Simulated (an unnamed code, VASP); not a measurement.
## Cross-check of WS2 (2H-WS2 bilayer, 3R (AB)) between VASP and the unnamed code

Aim: how closely do two programs agree when they are given the same cell, functional and k mesh? Of the first pair: The structure shown is the start of the unnamed-code relaxation below; VASP solves that cell, so the two are compared at the walk's first step.

Main program and level: unnamed code; plane waves, with VASP 6.6.1 beside it; RPBE with D3(BJ).

### Step 1. The starting structure

The cell holds 6 atoms: 4 S and 2 W. Its edges and angles: a = 3.180 Å, b = 3.180 Å, c = 50.951 Å, α = 90.0°, β = 90.0°, γ = 120.0°. Vacuum lies along c.

### Step 2. The unnamed code: relaxation, RPBE with D3(BJ)

The unnamed code runs on its PAW soft_1 files.

The two programs are compared at the cell with which this relaxation starts, whose forces are those of its first step.

Contents of input.yaml:

```yaml
crystal:
  lattice:
    - [3.18, 0.0, 0.0]
    - [-1.59, 2.753960784, 0.0]
    - [0.0, 0.0, 50.9512404664]
  atoms:
    - { symbol: S, position: [0.3333333333, 0.6666666667, 0.4023454544] }
    - { symbol: W, position: [0.0, 0.0, 0.4364527716] }
    - { symbol: S, position: [0.3333333333, 0.6666666667, 0.4705600887] }
    - { symbol: S, position: [0.6666666667, 0.3333333333, 0.5294399113] }
    - { symbol: W, position: [0.3333333333, 0.6666666667, 0.5635472284] }
    - { symbol: S, position: [0.6666666667, 0.3333333333, 0.5976545456] }
  periodic: [true, true, false]
kpoints:
  mp_grid: { grid: [12, 12, 1] }
hamiltonian:
  xc: rpbe
  dispersion: d3bj
  pseudopotentials: { kind: paw, paw: { folder: soft_1 } }
scf:
  occupations: { method: fermi_dirac, width: 0.05 }
  convergence: { dr2_threshold: 1.0e-09 }
relax:
  f_tol: 0.004
  max_steps: 90
  cell: {}
output:
  write_potential: true
  write_density: true
  volumetric_format: npy
```

Started as:

```console
$ dft run input.yaml --threads 4 --pin off --max-ram 6144MiB --backend cpu --events-out ev --progress --plain --runs-dir out
```

Numbers of over 12 decimals in the logs are rounded to 6 here.

What it wrote:

```text
Warning: relax.cell: scf.convergence.dr2_threshold = 1e-9 eV is looser than the 1.50734076334e-10 eV advised for a relaxation that steers and ends on the stress (1e-10 eV for each atom of the cell: 6, times the square of relax.cell.stress_2d_tol = 0.05 N/m over 20.0 Å (the atoms' height at the walk's start and 5 Å past either face), 2.506e-2 GPa, over a crystal's default 0.05). What an SCF threshold leaves in a stress goes as its square root, and in the free energy as the threshold itself, and one threshold admits the most on a small cell: [figures from the program's tests cut] Set scf.convergence.dr2_threshold to 1.50734076334e-10 eV or tighter. [rest of the remark cut]
Engine: dft, x86_64-unknown-linux-gnu
Pseudopotentials: kind: paw
Pseudopotential: S, paw, valence charge 6, recommended cutoff 420 eV (normal), soft_1/S.paw
Pseudopotential: W, paw, valence charge 14, recommended cutoff 420 eV (normal), soft_1/W.paw
Functional definition: RPBE
  parameter kappa = 0.804
  parameter beta = 0.066725
  exchange = rpbe_x(kappa = kappa, mu = beta*pi^2/3)
  correlation = pbe_c(beta = beta)
Crystal: 6 atoms, lattice volume = 446.210 Å³
Basis set: ecut = 420 eV, 8763 PW (Γ), exchange–correlation on 48×48×720 points (8 copies of the dense FFT grid, shifted against one another)
Bands: 32, of which v1, the nominal top of the filled ones, is band 26 counted from 1 (25 counted from 0)
Symmetry: 6 space group operations
Space group: P3m1 (ITA 156), of the structure as read, at distance tolerance 7.6e-5 Å
k-points: 19 of 144 (time reversal used)
Non-local potential: S, projectors of the file, l = 0: 2, l = 1: 2, l = 2: 1
Non-local potential: W, projectors of the file, l = 0: 3, l = 1: 2, l = 2: 2, l = 3: 1
PAW form: soft (Blöchl's): semilocal exchange-correlation on the pseudo side does not see the compensation charge
PAW frozen core: S, regenerated for the run's functional, and the local potential with it (the file was generated under x = pbe(κ = 0.804, μ = 0.219515), c = pbe(β = 0.066725))
PAW frozen core: W, regenerated for the run's functional, and the local potential with it (the file was generated under x = pbe(κ = 0.804, μ = 0.219515), c = pbe(β = 0.066725))
PAW one-centre angular grid: S, 110 points (default); XC on 64 Gauss nodes
PAW one-centre angular grid: W, 590 points (default); XC on 64 Gauss nodes
Initial density: superposition of atomic densities (neutral atoms: chi_scale 0, normalization atom)
Initial wavefunctions: pseudopotential atomic-orbital guess
Functional: x = rpbe, c = pbe(β = 0.066725)
SCF iter   1: F=—  HF=-24435.619449 eV  |F-HF|=—  |Δ(HF+E_count)|=         —  Δρ=2.35e-2  dr2=3.10e0  ethr=3.10e-3  ⟨swp⟩=14.6  Hψ=4638  notcnv=0
preconditioner: auto → Resta (q_TF=auto, 1.907 Å⁻¹)  ε∞=2.7  [insulator: Δε(μ)=1.253 eV  Ē_g=8.104 eV  σ=0.050 eV  W_gap=1.00  n_scr=30 (ndim 8)  ℏωp=10.5 eV  f_vac=0.727  D(μ)=0.00/eV (n_scr^D=0)  ε∞_Penn≈2.7  vacuum switching on, ρ_ref=4.8e-3 e/Å³]
SCF iter   2: F=—  HF=-24435.056741 eV  |F-HF|=—  |Δ(HF+E_count)|=   5.63e-1  Δρ=1.13e-2  dr2=1.74e0  ethr=3.10e-3  ⟨swp⟩=4.7  Hψ=1723  notcnv=0  defer=17
SCF iter   3: F=—  HF=-24434.889624 eV  |F-HF|=—  |Δ(HF+E_count)|=   1.67e-1  Δρ=8.36e-3  dr2=4.61e-1  ethr=3.10e-3  ⟨swp⟩=3.4  Hψ=1167  notcnv=0  defer=18
SCF iter   4: F=—  HF=-24434.837329 eV  |F-HF|=—  |Δ(HF+E_count)|=   5.23e-2  Δρ=3.87e-3  dr2=9.34e-2  ethr=8.87e-4  ⟨swp⟩=2.5  Hψ=996  notcnv=0  defer=18
SCF iter   5: F=—  HF=-24434.833743 eV  |F-HF|=—  |Δ(HF+E_count)|=   3.59e-3  Δρ=8.91e-4  dr2=2.47e-2  ethr=1.80e-4  ⟨swp⟩=4.2  Hψ=1436  notcnv=0  defer=20
SCF iter   6: F=—  HF=-24434.833209 eV  |F-HF|=—  |Δ(HF+E_count)|=   5.34e-4  Δρ=6.31e-4  dr2=2.69e-3  ethr=4.75e-5  ⟨swp⟩=2.7  Hψ=941  notcnv=0  defer=18
SCF iter   7: F=—  HF=-24434.832997 eV  |F-HF|=—  |Δ(HF+E_count)|=   2.12e-4  Δρ=1.97e-4  dr2=3.11e-4  ethr=5.17e-6  ⟨swp⟩=3.9  Hψ=1509  notcnv=0  defer=18
SCF iter   8: F=—  HF=-24434.833047 eV  |F-HF|=—  |Δ(HF+E_count)|=   4.98e-5  Δρ=1.39e-4  dr2=5.68e-4  ethr=5.97e-7  ⟨swp⟩=3.1  Hψ=1094  notcnv=0  defer=18
SCF iter   9: F=—  HF=-24434.833000 eV  |F-HF|=—  |Δ(HF+E_count)|=   4.68e-5  Δρ=5.59e-5  dr2=2.07e-5  ethr=5.97e-7  ⟨swp⟩=2.5  Hψ=849  notcnv=0  defer=18
SCF iter  10: F=—  HF=-24434.833004 eV  |F-HF|=—  |Δ(HF+E_count)|=   4.25e-6  Δρ=2.71e-5  dr2=9.44e-6  ethr=3.98e-8  ⟨swp⟩=3.2  Hψ=1321  notcnv=0  defer=18
[...]
SCF iter   7: F=—  HF=-24436.993933 eV  |F-HF|=—  |Δ(HF+E_count)|=   1.02e-7  Δρ=3.71e-6  dr2=6.66e-8  ethr=2.13e-9  ⟨swp⟩=3.5  Hψ=1176  notcnv=0
SCF iter   8: F=—  HF=-24436.993933 eV  |F-HF|=—  |Δ(HF+E_count)|=   1.73e-8  Δρ=1.11e-6  dr2=6.26e-9  ethr=1.28e-10  ⟨swp⟩=3.2  Hψ=1371  notcnv=0
SCF iter   9: F=—  HF=-24436.993933 eV  |F-HF|=—  |Δ(HF+E_count)|=   3.62e-9  Δρ=7.16e-7  dr2=7.29e-9  ethr=1.20e-11  ⟨swp⟩=3.6  Hψ=1495  notcnv=0
SCF iter  10: F=-24436.993933 eV  HF=-24436.993933 eV  |F-HF|=4.18e-10  |Δ(HF+E_count)|=  6.29e-10  Δρ=1.40e-7  dr2=2.02e-10  ethr=1.92e-12  ⟨swp⟩=12.1  Hψ=5863  notcnv=0
SCF 7 converged in 10 iterations: F = -24436.993933 eV  dr2 = 2.02e-10
relax step   7: F+E_penalty+E_count = -24436.99393277 eV  Δ(F+E_penalty+E_count) = -2.520e-4 eV  max|allowed force component| = 6.502e-3 eV/Å  Δτ_max = 0.0071 Å  P = -0.014 N/m  Ω = 402.111 Å³  energy of the carried Pulay correction = +2.852e-3 eV  fix = [c, alpha, beta]  reactions: c -0.000 N/m  (10 SCF iters, accepted)
[...]
relax step   8: F+E_penalty+E_count = -24436.99393545 eV  Δ(F+E_penalty+E_count) = -2.681e-6 eV  max|allowed force component| = 5.940e-4 eV/Å  Δτ_max = 0.0007 Å  P = -0.000 N/m  Ω = 402.096 Å³  energy of the carried Pulay correction = +2.853e-3 eV  fix = [c, alpha, beta]  reactions: c -0.000 N/m  (8 SCF iters, accepted)
[...]
relax step   9: F+E_penalty+E_count = -24436.99119063 eV  Δ(F+E_penalty+E_count) = +2.745e-3 eV  max|allowed force component| = 8.307e-4 eV/Å  Δτ_max = 0.0000 Å  P = -0.017 N/m  Ω = 402.096 Å³  fix = [c, alpha, beta]  reactions: c -0.000 N/m  stress off target by 1.67e-2 N/m on what of the cell is left free  SCF on the basis re-selected at this cell (its energy is not comparable with the rows above)  (8 SCF iters)
basis re-selected at this cell: Δ(F+E_penalty+E_count) = +2.745e-3 eV, ΔP = -0.016 N/m vs the last step (what re-selecting the basis moved, of the pressure what is left beyond the Pulay correction that the steps carried, after the strain that the cell walked since its last selection, with what the two solves' SCF thresholds leave and, on support functions, any second-order correction that the steps lacked; it is no m [...]
SCF converged after 8 iterations
Free energy (F): -24436.991191 eV
Harris-Foulkes:  -24436.991191 eV  (|F-HF|=3.75e-10)
Internal energy: -24436.991177 eV  (E = F + TS)
E sigma→0 (E₀):  -24436.991184 eV
Entropy (-TS):   -0.000013 eV (-0.002 meV/atom)
Fermi energy:    -4.285975 eV
--- Per-component energies (eV) ---
  E_band       = -1240.243820
  E_kinetic    = 1286.158479
  E_local      = -289464.227100  (includes V_loc(G=0)·N_el)
  E_nonlocal   = 85.003521
  E_hartree    = 144008.469074
  E_xc         = -899.623242
  E_vxc        = -803.238570  (∫ρ·V_xc dr)
  E_paw        = -19628.434155  (= ΣΔE_a)
  E_vpaw       = -360.875920  (= ΣTr[D̂ρ^β])
  E_aug_tail   = 0.000301  (compensation charges beyond the density's cutoff)
  E_ewald      = 140189.878573
  E_disp       = -14.035176  (pairwise vdW)
  E_core_change = -0.181452  (= ΣΔE_core)
  E_smearing   = -0.000013  (= −TS)
  E_closure    = -0.000000  (closes the sum)
  Σ components = -24436.991191   (vs F -24436.991191, Δ=0.00e0)
--- Forces (eV/Å), atoms counted from 1 ---
  atom   1  S      0.00000000     0.00000000    -0.00019943
  atom   2  W      0.00000000     0.00000000    -0.00056710
  atom   3  S      0.00000000     0.00000000     0.00083113
  atom   4  S      0.00000000    -0.00000000    -0.00074183
  atom   5  W      0.00000000     0.00000000     0.00007358
  atom   6  S      0.00000000    -0.00000000     0.00060594
  max |Σ_I F_I| component: 2.30e-6 eV/Å
--- 2D stress c σ (N/m, compression-positive) ---
       -0.016735      -0.000000      -0.000000
        0.000000      -0.016735       0.000000
       -0.000000       0.000000      -0.000000
  P = ½ c Tr σ = -0.0167 N/m
--- Band table (eV; the first three rows and the last of 19) ---
  k-point 0: bands = [... 22 lower, -6.6592, -6.6592, -6.3573, -4.6288, -2.4797, -2.4797, -2.2064, -2.2064, ... 2 higher]
  k-point 1: bands = [... 22 lower, -6.8397, -6.6386, -6.3190, -4.9412, -2.5502, -2.5428, -2.3783, -2.2906, ... 2 higher]
  k-point 2: bands = [... 22 lower, -7.1508, -6.7387, -6.3781, -5.7181, -3.1791, -2.7846, -2.7427, -2.3040, ... 2 higher]
  k-point 18: bands = [... 22 lower, -8.3950, -7.9153, -5.5722, -5.3308, -2.9692, -2.8259, -2.6434, -2.4077, ... 2 higher]
  the weakly bound empty levels are not read free of the cell's end (no_gap_told)
--- Relaxed structure (8 steps of the walk, 8 accepted, 1 SCFs on fresh bases) ---
  F+E_penalty+E_count = -24436.99119063 eV   max|allowed force component| = 8.307e-4 eV/Å   (the final SCF, on the basis selected at the relaxed cell)
  cell:  # Å, volume = 402.0961 Å³
    - [3.018716, -5.968717258690204e-18, 0]
    - [-1.509358, 2.614285, 0]
    - [0, 0, 50.9512404664]
  atoms:
    - { symbol: S, position: [0.333333, 0.666667, 0.414215] }
    - { symbol: W, position: [8.720616241437512e-18, -2.4671622769088904e-17, 0.445635] }
    - { symbol: S, position: [0.333333, 0.666667, 0.476859] }
    - { symbol: S, position: [0.666667, 0.333333, 0.523089] }
    - { symbol: W, position: [0.333333, 0.666667, 0.554414] }
    - { symbol: S, position: [0.666667, 0.333333, 0.585787] }
```

It took 3.4 min on 4 threads of AMD EPYC 7571, shared host; peak memory 0.91 GiB.

[end of part 1 of 2]

[Lines on the potential files, build, host, timing and source positions are cut from VASP's logs without a mark.]

[Logs are printed without paths, hosts, clocks, repeated set-up lines and the standing remarks that a program may print on its own settings, such as how far it seeks lower states.]

[Hosts, paths, dates, database ids (printed as entryN), source tags and the programs' standing remarks are cut or masked in the printed files.]

[VASP runs that did not converge can be left out without a line of their own.]
